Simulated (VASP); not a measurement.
OSZICAR of a VASP run on Mg₂Ge (antifluorite):

### OSZICAR
```
       N       E                     dE             d eps       ncg     rms          rms(c)
DAV:   1     0.824763156646E+02    0.82476E+02   -0.90680E+03   436   0.231E+03
DAV:   2     0.664333351948E+01   -0.75833E+02   -0.72392E+02   421   0.409E+02
DAV:   3    -0.278306636441E+01   -0.94264E+01   -0.91520E+01   526   0.997E+01
DAV:   4    -0.305927618528E+01   -0.27621E+00   -0.27611E+00   476   0.174E+01
DAV:   5    -0.306555852789E+01   -0.62823E-02   -0.62821E-02   514   0.289E+00    0.341E+00
DAV:   6    -0.261496276890E+01    0.45060E+00   -0.67409E-01   521   0.465E+00    0.175E+00
DAV:   7    -0.253823503256E+01    0.76728E-01   -0.32922E-01   501   0.398E+00    0.561E-01
DAV:   8    -0.254172694598E+01   -0.34919E-02   -0.19469E-02   511   0.250E+00    0.129E-01
DAV:   9    -0.254161796100E+01    0.10898E-03   -0.18362E-03   501   0.839E-01    0.265E-02
DAV:  10    -0.254163334435E+01   -0.15383E-04   -0.91155E-05   466   0.697E-02    0.105E-02
DAV:  11    -0.254163983909E+01   -0.64947E-05   -0.12904E-05   466   0.280E-02    0.272E-03
DAV:  12    -0.254163993007E+01   -0.90980E-07   -0.15311E-06   373   0.158E-02
   1 F= -.25416399E+01 E0= -.25415893E+01  d E =-.254164E+01
```

Question: Which electronic solver shows in the log?

Answer: It is blocked Davidson (ALGO = Normal, or the opening steps of other solvers). The INCAR had ALGO = Normal.

Question: Can the final energy be trusted as converged?

Answer: Self-consistency was reached. It stopped with EDIFF = 1E-6, NELM = 100, NSW = 60 and EDIFFG = -0.02 after 1 ionic step (vdW-DF-cx, plane waves, VASP's PBE PAW potentials (set 64)).

The compound is Mg2Ge in the antifluorite structure. It was relaxed first. The start is the result of an earlier pass.
